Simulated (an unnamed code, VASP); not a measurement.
# C (V_C) in two plane-wave programs, part 2 of 2

Wanted: the spread between two codes on one cell, functional and k mesh. The cell is taken from a series of runs on this material, whose earlier steps may have relaxed, scaled, displaced or heated it; both programs get it as it stands.

VASP 6.6.1 and the unnamed code.

So far. Step 2 (VASP: single point, PBE0 form with 17 % exact exchange): The run ends at a pressure of -4.63 GPa, with forces up to 0.099 eV/Å.

In doubt: a hybrid run on one k-point, which bears on gaps, levels and energies.

## 3. The unnamed code: single point, PBE0 form with 17 % exact exchange

Level of this step: the unnamed code beside VASP: Kohn-Sham DFT, plane waves, PBE0 form with 17 % exact exchange (unnamed code).

The unnamed code runs on its default PAW (the set named soft_2) files.

The same cell, functional and mesh now go to the unnamed code.

File input.yaml:

```yaml
crystal:
  checkpoint: "../q0.relax.run"
  host: checkpoint
basis:
  ecutwfc: 420
  xc_grid: 2
hamiltonian:
  xc: { preset: pbe0, exx: 0.17 }
kpoints:
  mp_grid: { grid: [1, 1, 1] }
scf:
  occupations: { method: fixed }
  max_iter: 100
output:
  forces: true
  charged_corrections:
    epsilon: 5.87
    static_epsilon: 5.87
    defect_position: [0.25, 0.25, 0.25]
  eigenvalues: true
  eigenstates: { localisation: true }
  populations: true
checkpoint:
  read: "../q0.relax.run"
  write: "../q0.hyb.run"
  compress: false
  write_wavefunctions: false
  write_every: 100000
```

Started as:

```
$ dft run input.yaml --threads 4 --pin off --max-ram 9420MiB --backend cpu --events-out ev --progress --plain --runs-dir out
```

Numbers of over 12 decimals in the logs are rounded to 6 here.

What it wrote:

```text
Warning: checkpoint.read: hamiltonian.xc differs: saved pbe, current {"exchange":"pbe","correlation":"pbe","exx":{"coeff":0.17,"omega":null}}; the SCF iterates under this deck's functional from the saved state
crystal.checkpoint: the structure is that of <dir>, a `relax` run, at its step 8: its result, under pbe at a charge of 0 e; 31 atoms read, 0 with a starting moment; this deck's functional is {"exchange":"pbe","correlation":"pbe","exx":{"coeff":0.17,"omega":null}}; crystal.structure_sha256 for this input is
Engine: dft, aarch64-unknown-linux-gnu
Pseudopotentials: kind: paw
Pseudopotential: C, paw, valence charge 4, recommended cutoff 420 eV (normal), C.paw
Functional definition: unnamed
  parameter a_1 = 0.17
  exchange = (1 - a_1)*pbe_x + a_1*exact_x
  correlation = pbe_c
davidson cushion auto → on  (no smearing: the cushion is to keep the highest requested band from converging to the state above it; pin scf.eigensolver.cushion to override)
Crystal: 31 atoms, lattice volume = 182.236 Å³
Basis set: ecut = 420 eV, 3559 PW (Γ), exchange–correlation on 90×90×90 points (8 copies of the dense FFT grid, shifted against one another)
Bands: 93, of which v1, the nominal top of the filled ones, is band 62 counted from 1 (61 counted from 0)
Symmetry: 1 space group operations
Space group: P1 (ITA 1), of the structure as read, at distance tolerance 5.7e-5 Å
k-points: 1
Non-local potential: C, projectors of the file, l = 0: 2, l = 1: 2, l = 2: 1
PAW form: soft (Blöchl's): semilocal exchange-correlation on the pseudo side does not see the compensation charge
PAW frozen core: C, regenerated for the run's functional, and the local potential with it (the file was generated under x = pbe(κ = 0.804, μ = 0.219515), c = pbe(β = 0.066725))
PAW one-centre angular grid: C, 110 points (default); XC on 64 Gauss nodes
Initial density: read from a saved state, or passed on in memory by an earlier SCF of this step, an earlier step, the calling program or the single point that the run made first
Initial wavefunctions: pseudopotential atomic-orbital guess
Functional: x = pbe(κ = 0.804, μ = 0.219515), c = pbe(β = 0.066725), warm-up for x = 0.83 pbe(κ = 0.804, μ = 0.219515) + 0.17 exact, c = pbe(β = 0.066725)
iter 1 solved again at ethr=8.82e-8 eV; its pass at ethr=1.00e-1 eV (dr2=1.09e-4 eV) is discarded
SCF iter   1: F=—  HF=-7765.483906 eV  |F-HF|=—  |Δ(HF+E_count)|=         —  Δρ=1.56e-4  dr2=2.60e-5  ethr=8.82e-8  ⟨swp⟩=9.0  Hψ=821  notcnv=0
preconditioner: auto → none  [insulator: Δε(μ)=0.452 eV  Ē_g=16.345 eV  n_scr=54 (ndim 8)  ℏωp=30.6 eV  f_vac=0.000]
SCF iter   2: F=-7765.483894 eV  HF=-7765.483896 eV  |F-HF|=2.09e-6  |Δ(HF+E_count)|=   1.02e-5  Δρ=5.93e-5  dr2=3.55e-6  ethr=2.10e-8  ⟨swp⟩=3.0  Hψ=214  notcnv=0
SCF 1 stopped early in 2 iterations: F = -7765.483894 eV  dr2 = 3.55e-6
  greatest PAW one-centre occupation: 0.653 electrons in one spin orbital (limit 2), on the C atom at site 5 (counted from 0), in its partial waves of l = 0
Initial density: handed on by an earlier stage of this run
Initial wavefunctions: those handed on with the density
Functional: x = 0.83 pbe(κ = 0.804, μ = 0.219515) + 0.17 exact, c = pbe(β = 0.066725)
Exchange kernel: α = 0.1700, full range, Wigner–Seitz truncation, v(0) = 1114.5159 eV·Å³, q-mesh 1×1×1, nearest image of the exchange supercell L = 6.19 Å, pair-density grid 25×25×25, without the augmentation charges, whose exchange is taken in its separable form (sized by the pseudopotential files, 36×36×36 at the most)
Frozen-core exchange: fock
SCF iter   1: F=—  HF=-7767.652882 eV  |F-HF|=—  |Δ(HF+E_count)|=         —  Δρ=7.26e-3  dr2=4.44e-2  ethr=2.86e-8  ⟨swp⟩=9.0  Hψ=616  notcnv=0
preconditioner: auto → none  [insulator: Δε(μ)=1.511 eV  Ē_g=18.477 eV  n_scr=54 (ndim 8)  ℏωp=30.6 eV  f_vac=0.000]
SCF iter   2: F=—  HF=-7767.636617 eV  |F-HF|=—  |Δ(HF+E_count)|=   1.63e-2  Δρ=3.02e-3  dr2=6.93e-3  ethr=2.86e-8  ⟨swp⟩=7.0  Hψ=447  notcnv=0
SCF iter   3: F=—  HF=-7767.648932 eV  |F-HF|=—  |Δ(HF+E_count)|=   1.23e-2  Δρ=1.06e-3  dr2=2.35e-3  ethr=2.86e-8  ⟨swp⟩=6.0  Hψ=418  notcnv=0
SCF iter   4: F=—  HF=-7767.648897 eV  |F-HF|=—  |Δ(HF+E_count)|=   3.49e-5  Δρ=8.18e-4  dr2=2.71e-3  ethr=2.86e-8  ⟨swp⟩=6.0  Hψ=414  notcnv=0
SCF iter   5: F=—  HF=-7767.648346 eV  |F-HF|=—  |Δ(HF+E_count)|=   5.52e-4  Δρ=2.55e-4  dr2=2.74e-4  ethr=2.86e-8  ⟨swp⟩=5.0  Hψ=343  notcnv=0
SCF iter   6: F=—  HF=-7767.648288 eV  |F-HF|=—  |Δ(HF+E_count)|=   5.81e-5  Δρ=1.01e-4  dr2=4.08e-5  ethr=2.86e-8  ⟨swp⟩=4.0  Hψ=300  notcnv=0
SCF iter   7: F=—  HF=-7767.648490 eV  |F-HF|=—  |Δ(HF+E_count)|=   2.03e-4  Δρ=1.07e-4  dr2=1.71e-5  ethr=8.35e-9  ⟨swp⟩=4.0  Hψ=309  notcnv=0
SCF iter   8: F=-7767.648485 eV  HF=-7767.648486 eV  |F-HF|=1.06e-6  |Δ(HF+E_count)|=   4.59e-6  Δρ=2.96e-5  dr2=2.71e-6  ethr=8.35e-9  ⟨swp⟩=3.0  Hψ=228  notcnv=0
SCF 2 stopped early in 8 iterations: F = -7767.648485 eV  dr2 = 2.71e-6
  Residual-converged pass: ⟨swp⟩=4.0  Hψ=240  notcnv=0  max |occ|·‖R‖ = 5.5e-6 eV (tolerance 6.7e-6 eV)  dr2=2.68e-6  dr2_onsite=1.89e-8  max |Δocc| = 0.0e0
  greatest PAW one-centre occupation: 0.655 electrons in one spin orbital (limit 2), on the C atom at site 5 (counted from 0), in its partial waves of l = 0
hybrid outer 1: dexx = +1.452e-2 eV, tail = 8.51e-6 eV
Exchange kernel: α = 0.1700, full range, Wigner–Seitz truncation, v(0) = 1114.5159 eV·Å³, q-mesh 1×1×1, nearest image of the exchange supercell L = 6.19 Å, pair-density grid 25×25×25, without the augmentation charges, whose exchange is taken in its separable form (sized by the pseudopotential files, 36×36×36 at the most)
Frozen-core exchange: fock
SCF iter   1: F=—  HF=-7767.648427 eV  |F-HF|=—  |Δ(HF+E_count)|=         —  Δρ=3.17e-5  dr2=2.31e-6  ethr=3.43e-8  ⟨swp⟩=3.0  Hψ=208  notcnv=0
preconditioner: auto → none  [insulator: Δε(μ)=1.515 eV  Ē_g=18.485 eV  n_scr=54 (ndim 8)  ℏωp=30.6 eV  f_vac=0.000]
iter 2 solved again at ethr=1.16e-10 eV; its pass at ethr=1.61e-9 eV (dr2=1.44e-7 eV) is discarded
SCF iter   2: F=—  HF=-7767.648426 eV  |F-HF|=—  |Δ(HF+E_count)|=   3.58e-7  Δρ=1.01e-5  dr2=2.91e-7  ethr=1.16e-10  ⟨swp⟩=3.0  Hψ=445  notcnv=0
SCF iter   3: F=—  HF=-7767.648427 eV  |F-HF|=—  |Δ(HF+E_count)|=   3.39e-7  Δρ=1.22e-5  dr2=4.20e-7  ethr=1.16e-10  ⟨swp⟩=4.0  Hψ=227  notcnv=0
SCF iter   4: F=—  HF=-7767.648427 eV  |F-HF|=—  |Δ(HF+E_count)|=   3.03e-8  Δρ=8.20e-6  dr2=1.51e-7  ethr=1.16e-10  ⟨swp⟩=4.0  Hψ=229  notcnv=0
SCF iter   5: F=—  HF=-7767.648427 eV  |F-HF|=—  |Δ(HF+E_count)|=   9.32e-9  Δρ=4.33e-6  dr2=6.69e-8  ethr=1.16e-10  ⟨swp⟩=4.0  Hψ=215  notcnv=0
SCF iter   6: F=-7767.648427 eV  HF=-7767.648427 eV  |F-HF|=9.17e-10  |Δ(HF+E_count)|=   6.56e-9  Δρ=7.27e-7  dr2=1.40e-9  ethr=4.05e-11  ⟨swp⟩=4.0  Hψ=228  notcnv=0
SCF 3 converged in 6 iterations: F = -7767.648427 eV  dr2 = 1.40e-9
  Residual-converged pass: ⟨swp⟩=3.0  Hψ=181  notcnv=0  max |occ|·‖R‖ = 1.5e-6 eV (tolerance 1.7e-6 eV)  dr2=1.42e-9  dr2_onsite=1.57e-11  max |Δocc| = 0.0e0
hybrid outer 2: dexx = +4.788e-7 eV, tail = 2.94e-9 eV, Δε = 5.62e-4 eV (about 1.43e-5 eV left of the loop's levels), ΔF = 1.27e-3 eV/Å (tail 1.23e-4)
WARN: the filled states extend beyond the cell (their overlap across the Brillouin zone is 0.023, against 0 in a metal and nearly 1 for localised states). With one k-point a hybrid's gap, moments and forces can then be wrong. Use a denser k-mesh, or a larger cell for a defect
hybrid SCF converged: 2 outer / 14 inner (+2 warm-up), last move |dexx| = 4.79e-7 eV, tail = 2.94e-9 eV
Stability not checked: this state was not tested for a lower state beside it, because the functional holds exact exchange (a hybrid, or Hartree-Fock), whose exchange loop this test does not read (fock_operator; see scf.lower_state_search)
Free energy (F): -7767.648427 eV
Frozen-core exchange: fock
Harris-Foulkes:  -7767.648427 eV  (|F-HF|=9.17e-10)
Internal energy: -7767.648427 eV  (E = F + TS)
E sigma→0 (E₀):  -7767.648427 eV
Fermi energy:    13.964929 eV
--- Per-component energies (eV) ---
  E_band       = 313.321501
  E_kinetic    = 2847.595835
  E_local      = -2097.862096  (includes V_loc(G=0)·N_el)
  E_nonlocal   = 815.013072
  E_hartree    = 487.323265
  E_xc         = -1274.791647
  E_vxc        = -1580.901502  (∫ρ·V_xc dr)
  E_exx        = -226.305869  (= α·E_x^exact, valence–valence)
  E_paw        = -3078.340777  (= ΣΔE_a)
  E_vpaw       = -192.558866  (= ΣTr[D̂ρ^β])
  E_aug_tail   = 0.000265  (compensation charges beyond the density's cutoff)
  E_ewald      = -5239.917893
  E_core_change = -0.362582  (= ΣΔE_core)
  E_smearing   = -0.000000  (= −TS)
  E_closure    = 0.000000  (closes the sum)
  Σ components = -7767.648427   (vs F -7767.648427, Δ=0.00e0)
--- Forces (eV/Å), atoms counted from 1 ---
  atom   1  C      0.03788184    -0.10437823     0.03726774
  atom   2  C     -0.00672550     0.02350695     0.00692440
  atom   3  C      0.00097342     0.00889667    -0.00246615
  atom   4  C     -0.00032059    -0.00986961    -0.00438640
  atom   5  C      0.00228662     0.00685659     0.00154454
  atom   6  C     -0.05334245     0.09773671     0.05994153
  atom   7  C     -0.03252289    -0.10327681    -0.03963688
  atom   8  C      0.00038588    -0.01173978     0.00061124
  atom   9  C     -0.00452005    -0.02267391    -0.00715402
  atom  10  C      0.05463576     0.10078396    -0.05741323
  atom  11  C     -0.00381712     0.00724762    -0.00148115
  atom  12  C      0.00807280    -0.00898411    -0.00299655
  atom  13  C      0.00388282     0.01156346    -0.00049019
  atom  14  C      0.00891046     0.01842553    -0.00305495
  atom  15  C      0.00690016    -0.01684624     0.00075979
  atom  16  C      0.00081330    -0.01058054     0.00188073
  atom  17  C     -0.01372130    -0.01807569    -0.00847018
  atom  18  C      0.02295368    -0.04893915    -0.02566912
  atom  19  C      0.00457426    -0.01998565     0.01083247
  atom  20  C     -0.01532066     0.04344489    -0.01458606
  atom  21  C      0.01326092     0.02848787    -0.01538048
  atom  22  C      0.01222196    -0.01909664     0.00812441
  atom  23  C     -0.00528855     0.00020032     0.00201298
  atom  24  C     -0.01813872     0.02063591     0.01319630
  atom  25  C     -0.01827944    -0.04323883     0.02333662
  atom  26  C      0.01230677     0.02401644    -0.01193245
  atom  27  C      0.01225174     0.04423808     0.01813625
  atom  28  C     -0.01479089    -0.01671162    -0.00932040
  atom  29  C     -0.00034898    -0.00128214     0.00132813
  atom  30  C     -0.01459767     0.02075671     0.01553943
  atom  31  C     -0.00058152    -0.00111920     0.00298190
  max |Σ_I F_I| component: 1.97e-5 eV/Å
--- Band table (eV) ---
  k-point 0: bands = [... 58 lower, 10.7171, 10.7187, 10.9393, 13.9649, 15.4799, 15.4816, 18.1360, 18.2151, ... 27 higher]
--- Löwdin populations: 31 sites ---
  site symbol       q [e]
     0      C      4.0608
     1      C      3.9594
     2      C      3.9686
     3      C      3.9688
     4      C      3.9686
     5      C      4.0612
     6      C      4.0609
     7      C      3.9688
     8      C      3.9595
     9      C      4.0611
    10      C      3.9686
    11      C      3.9688
    12      C      3.9686
    13      C      3.9593
    14      C      3.9595
    15      C      3.9687
    16      C      3.9722
    17      C      3.9759
    18      C      3.9722
    19      C      3.9760
    20      C      3.9720
    21      C      3.9722
    22      C      3.9822
    23      C      3.9720
    24      C      3.9759
    25      C      3.9720
    26      C      3.9760
    27      C      3.9722
    28      C      3.9811
    29      C      3.9720
    30      C      3.9822
  spilling = 0.004377 (of n_electrons = 124.000000)
```

Wall time 4.5 s (4 threads of Arm Neoverse V2, shared host); peak memory 0.51 GiB.

## 4. Differences

Known differences besides the potentials themselves: exact exchange at q = 0 is treated differently, which shows on coarse meshes; VASP keeps PBE cores, the unnamed code makes them for the functional; fixed occupations in the unnamed code, narrow Gaussian smearing in VASP; the cutoff is 420 eV in the unnamed code and 520 eV in VASP (PREC = Accurate, projectors in real space); VASP takes a coarser grid for exact exchange (PRECFOCK = Fast). Total energies have different zeros and are not compared.

Compared:

```csv
quantity,unnamed code,VASP,difference
gap on the k mesh (eV),1.515,1.712,-0.197
```

Forces on 7 of the 31 atoms, those with the largest forces and the largest differences (eV/Å; atoms numbered as in POSCAR):

| atom | unnamed code x, y, z | VASP x, y, z |
| --- | --- | --- |
| C1 | 0.038, -0.104, 0.037 | 0.036, -0.069, 0.036 |
| C6 | -0.053, 0.098, 0.060 | -0.051, 0.063, 0.055 |
| C7 | -0.033, -0.103, -0.040 | -0.027, -0.065, -0.034 |
| C10 | 0.055, 0.101, -0.057 | 0.051, 0.067, -0.053 |
| C18 | 0.023, -0.049, -0.026 | 0.027, -0.047, -0.024 |
| C25 | -0.018, -0.043, 0.023 | -0.016, -0.043, 0.024 |
| C27 | 0.012, 0.044, 0.018 | 0.016, 0.041, 0.021 |

The forces differ by 9.8 meV/Å r.m.s., which is 38.9 % of the r.m.s. force of 0.025 eV/Å (both taken over all components). A gap on the mesh is an upper bound, since the band edges may lie between its points.

## 5. Results

```json
{
 "difference in gap on the k mesh (single point, PBE0 form with 17 % exact exchange)": "-0.20 eV",
 "r.m.s. force difference (single point, PBE0 form with 17 % exact exchange)": "9.8 meV/Å"
}
```

In words: The difference in gap on the k mesh is -0.20 eV (single point, PBE0 form with 17 % exact exchange), beyond the 0.08 eV picked in this series as the mark of a large difference. What causes the difference of the single point, PBE0 form with 17 % exact exchange pair stays open here. How closely two codes agree says nothing of how well the functional describes the real material.

[Lines on the potential files, build, host, timing and source positions are cut from VASP's logs without a mark.]

[Logs are printed without paths, hosts, clocks, repeated set-up lines and the standing remarks that a program may print on its own settings, such as how far it seeks lower states.]

[Hosts, paths, dates, database ids (printed as entryN), source tags and the programs' standing remarks are cut or masked in the printed files.]

[VASP runs that did not converge can be left out without a line of their own.]
